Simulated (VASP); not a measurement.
Calculation: PBEsol GGA, VASP's PBE PAW potentials (set 64) (plane waves; VASP).

VASP ran on this input.

INCAR:
```
SYSTEM=Cu
PREC=Accurate; ENCUT=300; LREAL=Auto
LASPH=T
EDIFF=1E-6; NELM=100; ALGO=Normal
LMAXMIX=4
ISMEAR=1; SIGMA=0.3
GGA=PS
ISIF=2
LWAVE=F; LCHARG=F
```

KPOINTS:
```
Automatic mesh
0
Gamma
4 3 1
0 0 0
```

**POSCAR**
```
Cu
1
    3.6074800000     0.0000000000     0.0000000000
    0.0000000000     5.1017480000     0.0000000000
    0.0000000000     0.0000000000    24.8537000000
Cu
16
Direct
  0.0000000000   0.6250000000   0.3727730000
  0.5000000000   0.3750000000   0.3218840000
  0.0000000000   0.1250000000   0.3727730000
  0.5000000000   0.8750000000   0.3218840000
  0.0000000000   0.1250000000   0.4745530000
  0.5000000000   0.8750000000   0.4236630000
  0.0000000000   0.6250000000   0.4745530000
  0.5000000000   0.3750000000   0.4236630000
  0.0000000000   0.6250000000   0.5763330000
  0.5000000000   0.3750000000   0.5254430000
  0.0000000000   0.1250000000   0.5763330000
  0.5000000000   0.8750000000   0.5254430000
  0.0000000000   0.1250000000   0.6781160000
  0.5000000000   0.8750000000   0.6272270000
  0.0000000000   0.6250000000   0.6781160000
  0.5000000000   0.3750000000   0.6272270000
```

POTCAR, in this order: Cu (PBE.64 set). Program: vasp_std.

**Question.** What will the output report for the number of irreducible k-points (NKPTS), largest plane-wave count, number of space-group operations, FFT grid (NGX, NGY, NGZ)?

**Answer.** 
number of irreducible k-points (NKPTS): 6
largest plane-wave count: 5446
number of space-group operations: 8
FFT grid (NGX, NGY, NGZ): 20 × 30 × 140

The cell is a slab of ordinary fcc copper with vacuum.
